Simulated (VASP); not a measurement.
# AlBrCl₂: screened Coulomb integrals of an active space by constrained RPA, by functional

AlBrCl₂, molecule in box, 4 atoms in the cell.

| Functional | Screened Coulomb integral, mean over all pairs of target states (eV) | Bare Coulomb integral, mean over all pairs (eV) | Screened exchange between different states, mean (eV) | Bare exchange between different states, mean (eV) |
|---|---|---|---|---|
| PBE | 5.75 | 6.94 | 0.10 | 0.14 |
| LDA | 5.79 | 7.01 | 0.10 | 0.14 |
| r2SCAN | 5.92 | 7.06 | 0.10 | 0.14 |

## Input of the first row

INCAR.step1:
```
ENCUT    = 350            # plane-wave cutoff, eV
PREC     = Accurate       # precision mode
ISMEAR   = -1             # smearing method
SIGMA    = 0.02           # smearing width, eV
LASPH    = T              # aspherical terms in the spheres
EDIFF    = 1E-7           # SCF threshold, eV
GGA      = PE             # functional
ALGO     = Normal         # electronic algorithm
NELM     = 150            # most SCF steps
LWAVE    = T              # write WAVECAR
LCHARG   = F              # write CHGCAR
```

INCAR.step2, as INCAR.step1 but for:
```
- NELM = 150
+ NELM = 40
+ NELMIN = 12
+ NBANDS = 511
+ LOPTICS = T
```

INCAR.step3:
```
ENCUT    = 350            # plane-wave cutoff, eV
PREC     = Accurate       # precision mode
ISMEAR   = -1             # smearing method
SIGMA    = 0.02           # smearing width, eV
LASPH    = T              # aspherical terms in the spheres
GGA      = PE             # functional
ALGO     = CRPA           # electronic algorithm
NBANDS   = 512            # bands
ENCUTGW  = 80             # cutoff of the response function
PRECFOCK = Fast         
LOCALIZED_BASIS= BLOCH        
LWAVE    = F              # write WAVECAR
LCHARG   = F              # write CHGCAR
NCRPA_BANDS= 12 13        
NTARGET_STATES= 12 13         
```

KPOINTS:
```
k-points
0
Gamma
  1 1 1
```

POSCAR:
```
AlBrCl2
1.0
   11.1300000000      0.0000000000      0.0000000000
    0.0000000000     11.9600000000      0.0000000000
    0.0000000000      0.0000000000     12.4600000000
Cl Al Br
2 1 1
Direct
    0.4982255100      0.5490760900      0.6388723900
    0.5955840100      0.3761162200      0.4211035300
    0.5015049400      0.5139841100      0.4761918100
    0.4044159900      0.6238837800      0.3611276100
```

Commands (each step's output is kept before the next begins):
```
cat potpaw_PBE.64/Cl_GW/POTCAR potpaw_PBE.64/Al_GW/POTCAR potpaw_PBE.64/Br_GW/POTCAR > POTCAR
cp INCAR.step1 INCAR
mpirun -np 8 vasp_std > vasp.out
cp INCAR.step2 INCAR
mpirun -np 8 vasp_std > vasp.out
cp INCAR.step3 INCAR
mpirun -np 8 vasp_std > vasp.out
```

Changes of the last row against the first:
```
(all steps)
- GGA = PE
+ METAGGA = R2SCAN
+ LMIXTAU = True
```

VASP 6.6.1 took 134 s on 8 cores (Intel Xeon Platinum 8488C (Sapphire Rapids)), a shared host.
